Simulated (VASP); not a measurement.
Calculation: PBE GGA, VASP's PBE PAW potentials (set 64) (plane waves; VASP 6.6.1).

VASP ran on this input.

### POSCAR
```
AgCl
1
    0.0000000000     2.7750000000     2.7750000000
    2.7750000000     0.0000000000     2.7750000000
    2.7750000000     2.7750000000     0.0000000000
Ag Cl
1 1
Direct
 -0.0126126126   0.0126126126   0.0306306306
  0.5000000000   0.5000000000   0.5000000000
```

KPOINTS:
```
Automatic
0
Gamma
  6 6 6
0 0 0
```

**INCAR**
```
SYSTEM = AgCl
PREC = Accurate; ENCUT = 400; LREAL = .FALSE.
LASPH = .TRUE.
EDIFF = 1E-6; NELM = 100; ALGO = Normal
LMAXMIX = 4
ISMEAR = 0; SIGMA = 0.05
GGA = PE
IBRION = 2; NSW = 40; ISIF = 2
EDIFFG = -0.01
LWAVE = .FALSE.; LCHARG = .FALSE.
```

POTCAR, in this order: Ag Cl (PBE.64 set). Program: vasp_std.

The resulting files:

### OUTCAR
```
 ion  position               nearest neighbor table
   1  0.987  0.013  0.031-   2 2.66   2 2.73   2 2.78   2 2.78   2 2.83   2 2.90
   2  0.500  0.500  0.500-   1 2.66   1 2.73   1 2.78   1 2.78   1 2.83   1 2.90
  LATTYP: Found a face centered cubic cell.
 ALAT       =     5.5500000000
 Subroutine PRICEL returns:
 Original cell was already a primitive cell.
 Subroutine GETGRP returns: Found  2 space group operations
The static configuration has the point symmetry C_1h.
The dynamic configuration has the point symmetry C_1h.
 Subroutine INISYM returns: Found  2 space group operations
 Subroutine IBZKPT returns following result:
 Found     68 irreducible k-points:

 Following reciprocal coordinates:
            Coordinates               Weight
  0.000000  0.000000  0.000000      1.000000
  0.166667  0.000000  0.000000      4.000000
  0.000000  0.000000  0.166667      4.000000
  0.333333  0.000000  0.000000      4.000000
  0.000000  0.000000  0.333333      4.000000
  0.500000  0.000000  0.000000      2.000000
  0.000000  0.000000  0.500000      2.000000
  0.166667  0.166667  0.000000      2.000000
  0.000000  0.166667  0.166667      2.000000
  0.166667  0.000000  0.166667      2.000000
  0.333333  0.166667  0.000000      4.000000
  0.000000  0.333333  0.166667      4.000000
  0.166667  0.000000  0.333333      4.000000
  0.166667  0.166667 -0.166667      4.000000
  0.000000  0.166667  0.333333      4.000000
 -0.166667  0.166667 -0.166667      4.000000
  0.500000  0.166667  0.000000      4.000000
  0.000000  0.500000  0.166667      4.000000
  0.166667  0.000000  0.500000      4.000000
  0.166667  0.166667 -0.333333      4.000000
  0.000000  0.166667  0.500000      4.000000
 -0.166667  0.333333 -0.166667      4.000000
 -0.333333  0.166667  0.000000      4.000000
  0.000000 -0.333333  0.166667      4.000000
  0.166667  0.000000 -0.333333      4.000000
  0.166667  0.166667  0.500000      4.000000
  0.000000  0.166667 -0.333333      4.000000
 -0.166667  0.500000 -0.166667      4.000000
 -0.166667  0.166667  0.000000      2.000000
  0.000000 -0.166667  0.166667      4.000000
  0.166667  0.000000 -0.166667      4.000000
  0.166667  0.166667  0.333333      2.000000
  0.333333  0.333333  0.000000      2.000000
  0.000000  0.333333  0.333333      2.000000
  0.333333  0.000000  0.333333      2.000000
  0.500000  0.333333  0.000000      4.000000
  0.000000  0.500000  0.333333      4.000000
  0.333333  0.000000  0.500000      4.000000
  0.333333  0.333333 -0.166667      4.000000
  0.000000  0.333333  0.500000      4.000000
   k-points           NKPTS =     68   k-points in BZ     NKDIM =     68   number of bands    NBANDS=     13
   number of dos      NEDOS =    301   number of ions     NIONS =      2
   total plane-waves  NPLWV =  21952
   dimension x,y,z NGX =    28 NGY =   28 NGZ =   28
   dimension x,y,z NGXF=    56 NGYF=   56 NGZF=   56
   ions per type =               1   1
   PREC   = accura    normal or accurate (medium, high low for compatibility)
   ISTART =      0    job   : 0-new  1-cont  2-samecut
   ICHARG =      2    charge: 1-file 2-atom 10-const
   ISPIN  =      1    spin polarized calculation?
   LNONCOLLINEAR =      F non collinear calculations
   LSORBIT =      F    spin-orbit coupling
   INIWAV =      1    electr: 0-lowe 1-rand  2-diag
   ENCUT  =  400.0 eV  29.40 Ry    5.42 a.u.   6.40  6.40  6.40*2*pi/ulx,y,z
   NELM   =    100;   NELMIN=  2; NELMDL= -5     # of ELM steps
   EDIFF  = 0.1E-05   stopping-criterion for ELM
   LREAL  =      F    real-space projection
   NLSPLINE    = F    spline interpolate recip. space projectors
   LMAXMIX     =    4 max onsite mixed and CHGCAR
...
```

**OSZICAR**
```
       N       E                     dE             d eps       ncg     rms          rms(c)
DAV:   1     0.843836480103E+02    0.84384E+02   -0.75941E+03  1880   0.999E+02
DAV:   2    -0.231696958252E+01   -0.86701E+02   -0.81161E+02  2108   0.224E+02
DAV:   3    -0.554386170640E+01   -0.32269E+01   -0.32186E+01  2038   0.468E+01
DAV:   4    -0.556956322750E+01   -0.25702E-01   -0.25699E-01  2028   0.465E+00
DAV:   5    -0.556993386610E+01   -0.37064E-03   -0.37064E-03  2018   0.553E-01    0.644E+00
DAV:   6    -0.538934770928E+01    0.18059E+00   -0.33343E-01  1844   0.794E+00    0.422E+00
DAV:   7    -0.538552771060E+01    0.38200E-02   -0.10684E-01  1778   0.260E+00    0.202E+00
DAV:   8    -0.538478276524E+01    0.74495E-03   -0.55098E-03  1868   0.920E-01    0.319E-01
DAV:   9    -0.538484626907E+01   -0.63504E-04   -0.70914E-04  1928   0.384E-01    0.432E-02
DAV:  10    -0.538490839152E+01   -0.62122E-04   -0.93897E-05  1848   0.969E-02    0.240E-02
DAV:  11    -0.538491619234E+01   -0.78008E-05   -0.76635E-06  1883   0.252E-02    0.348E-03
DAV:  12    -0.538491622048E+01   -0.28141E-07   -0.37331E-07  1254   0.817E-03
   1 F= -.53849162E+01 E0= -.53849162E+01  d E =-.538492E+01
       N       E                     dE             d eps       ncg     rms          rms(c)
DAV:   1    -0.538644141392E+01   -0.15252E-02   -0.50107E-01  1768   0.494E+00    0.157E-01
DAV:   2    -0.538711743926E+01   -0.67603E-03   -0.73965E-03  1938   0.785E-01    0.423E-02
DAV:   3    -0.538710790254E+01    0.95367E-05   -0.59495E-05  2003   0.786E-02    0.287E-02
DAV:   4    -0.538710107747E+01    0.68251E-05   -0.43794E-05  1957   0.467E-02    0.967E-03
DAV:   5    -0.538710130552E+01   -0.22805E-06   -0.66331E-06  1828   0.181E-02
   2 F= -.53871013E+01 E0= -.53871013E+01  d E =-.218509E-02
       N       E                     dE             d eps       ncg     rms          rms(c)
DAV:   1    -0.538594250787E+01    0.11586E-02   -0.45147E+00  1768   0.148E+01    0.464E-01
DAV:   2    -0.539204204911E+01   -0.60995E-02   -0.66820E-02  1923   0.236E+00    0.127E-01
DAV:   3    -0.539195846759E+01    0.83582E-04   -0.54169E-04  1988   0.240E-01    0.852E-02
DAV:   4    -0.539189766170E+01    0.60806E-04   -0.35006E-04  1941   0.133E-01    0.307E-02
DAV:   5    -0.539190086257E+01   -0.32009E-05   -0.53237E-05  1823   0.513E-02    0.147E-02
DAV:   6    -0.539190170516E+01   -0.84259E-06   -0.10693E-06  1184   0.114E-02
   3 F= -.53919017E+01 E0= -.53919017E+01  d E =-.698548E-02
       N       E                     dE             d eps       ncg     rms          rms(c)
DAV:   1    -0.537031406116E+01    0.21587E-01   -0.18135E+01  1768   0.299E+01    0.942E-01
DAV:   2    -0.539499178705E+01   -0.24678E-01   -0.26967E-01  1943   0.475E+00    0.261E-01
DAV:   3    -0.539462614970E+01    0.36564E-03   -0.22347E-03  1983   0.501E-01    0.172E-01
DAV:   4    -0.539436425670E+01    0.26189E-03   -0.11439E-03  1893   0.240E-01    0.696E-02
DAV:   5    -0.539438244201E+01   -0.18185E-04   -0.16903E-04  1803   0.908E-02    0.298E-02
DAV:   6    -0.539438746346E+01   -0.50214E-05   -0.10019E-05  2128   0.286E-02    0.130E-02
DAV:   7    -0.539438565480E+01    0.18087E-05   -0.80305E-06  1898   0.220E-02    0.170E-03
DAV:   8    -0.539438574253E+01   -0.87725E-07   -0.75349E-07   912   0.754E-03
   4 F= -.53943857E+01 E0= -.53943857E+01  d E =-.946952E-02
       N       E                     dE             d eps       ncg     rms          rms(c)
DAV:   1    -0.539340661493E+01    0.97904E-03   -0.91579E-01  1768   0.667E+00    0.208E-01
DAV:   2    -0.539464427498E+01   -0.12377E-02   -0.13499E-02  1933   0.106E+00    0.515E-02
DAV:   3    -0.539462724085E+01    0.17034E-04   -0.10738E-04  1988   0.105E-01    0.352E-02
DAV:   4    -0.539461505515E+01    0.12186E-04   -0.75217E-05  1924   0.612E-02    0.126E-02
DAV:   5    -0.539461552939E+01   -0.47424E-06   -0.11682E-05  1783   0.240E-02    0.528E-03
DAV:   6    -0.539461565034E+01   -0.12095E-06   -0.18448E-07   884   0.464E-03
   5 F= -.53946157E+01 E0= -.53946157E+01  d E =-.969943E-02
```

File OUTCAR:
```
------------------------ aborting loop because EDIFF is reached ----------------------------------------
  FORCE on cell =-STRESS in cart. coord.  units (eV):
  Direction    XX          YY          ZZ          XY          YZ          ZX
  --------------------------------------------------------------------------------------
  Total        0.3218323      0.3221410      0.3219152      0.0000556      0.0000000      0.0000000
  in kB       12.0648295     12.0764042     12.0679373      0.0020848      0.0000000      0.0000000
  external PRESSURE =      12.0697237 kB  Pullay stress =       0.0000000 kB
  volume of cell :       42.74
      direct lattice vectors                 reciprocal lattice vectors
     0.000000000  2.775000000  2.775000000    -0.180180180  0.180180180  0.180180180
     2.775000000  0.000000000  2.775000000     0.180180180 -0.180180180  0.180180180
     2.775000000  2.775000000  0.000000000     0.180180180  0.180180180 -0.180180180
  FREE ENERGIE OF THE ION-ELECTRON SYSTEM (eV)
  ---------------------------------------------------
  free  energy   TOTEN  =        -5.3946156503 eV

  energy  without entropy=       -5.3946156503  energy(sigma->0) =       -5.39461565

 reached required accuracy - stopping structural energy minimisation
```
(Selected blocks of OUTCAR.)

**CONTCAR**
```
AgCl
   1.00000000000000
     0.0000000000000000    2.7749999999999999    2.7749999999999999
     2.7749999999999999    0.0000000000000000    2.7749999999999999
     2.7749999999999999    2.7749999999999999    0.0000000000000000
  Ag              Cl
     1     1
Direct
     0.9943848519634774    0.0056151480365226    0.0156285323615550
     0.4930025354365209    0.5069974645634790    0.5150020982384460
```

The compound is AgCl in the rock salt structure. In the starting cell atoms are displaced from their ideal sites. This run relaxes the ions in a fixed cell. Symmetry was kept, so distortions that lower it aren't found.
